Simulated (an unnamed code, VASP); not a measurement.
## One calculation of Mg2SiO4, two programs

```
Mg Si O
1.0
     4.75600    0.00000    0.00000
     0.00000    5.98000    0.00000
     0.00000    0.00000   26.64766
Mg Si O
8 4 16
Direct
  0.00000 0.00000 0.40424
  0.50922 0.00862 0.59603
  0.00000 0.50000 0.40424
  0.50922 0.49138 0.59603
  0.99713 0.25000 0.51129
  0.48985 0.75000 0.48862
  0.04633 0.75000 0.66537
  0.50850 0.25000 0.31898
  0.42650 0.25000 0.44025
  0.92484 0.75000 0.55725
  0.57350 0.75000 0.36824
  0.08528 0.25000 0.63411
  0.76590 0.25000 0.43933
  0.26518 0.75000 0.56147
  0.23410 0.75000 0.36916
  0.74880 0.25000 0.62808
  0.23390 0.25000 0.57645
  0.72160 0.75000 0.42450
  0.76735 0.75000 0.61430
  0.27840 0.25000 0.38398
  0.27750 0.03310 0.46671
  0.77617 0.96867 0.53143
  0.72250 0.53310 0.34177
  0.22478 0.47371 0.65983
  0.72250 0.96690 0.34177
  0.22478 0.02629 0.65983
  0.27750 0.46690 0.46671
  0.77617 0.53133 0.53143
```

Alike in both runs: functional PBE; dispersion D3(BJ); k mesh 4 × 3 × 1; occupations gaussian, width 0.02 eV; no spin polarisation.

The unnamed code relaxed the structure, and its values are those at the end. VASP's run is a single point on that final structure, the one shown.

|  | VASP | unnamed code |
| --- | --- | --- |
| version | VASP 6.6.1 | unnamed code |
| potentials or method | VASP PAW PBE potentials, release 64 (Mg, Si, O) | scalar-relativistic, plane waves, PAW |
| plane-wave cutoff (eV) | 520 | 420 |
| valence electrons in the cell | 128 | 192 |

```tsv
	VASP	unnamed code	unnamed code less VASP
gap on the k mesh at the Fermi level (eV)	1.84	1.89	+0.050
least direct gap on the mesh (eV)	1.94	1.99	+0.047
rms of the force components (eV/Å)	0.597	0.583	-0.0139
dispersion energy (meV/atom)	-178.8	-178.8	-0.02
```

The functional is the same, so the differences come from potentials, cutoffs and numerics. The two sets of potentials don't hold the same shells in valence. The unnamed code warned: «xc_potential_rough_in_thin_density».

Expect the measured gap to be larger: semilocal functionals such as PBE lack the derivative discontinuity.

Time and hardware:

- unnamed code: 48 s of wall time on 8 threads of an Arm Neoverse V2, started by `dft run input.yaml --threads 8 --pin off --max-ram 12288MiB --backend cpu --events-out ev --progress --plain --runs-dir out`.

Each time is that of a single run on a host shared with other jobs, which can slow it. The unnamed code's time covers its whole relaxation, of 8 steps. The unnamed code was a development build.
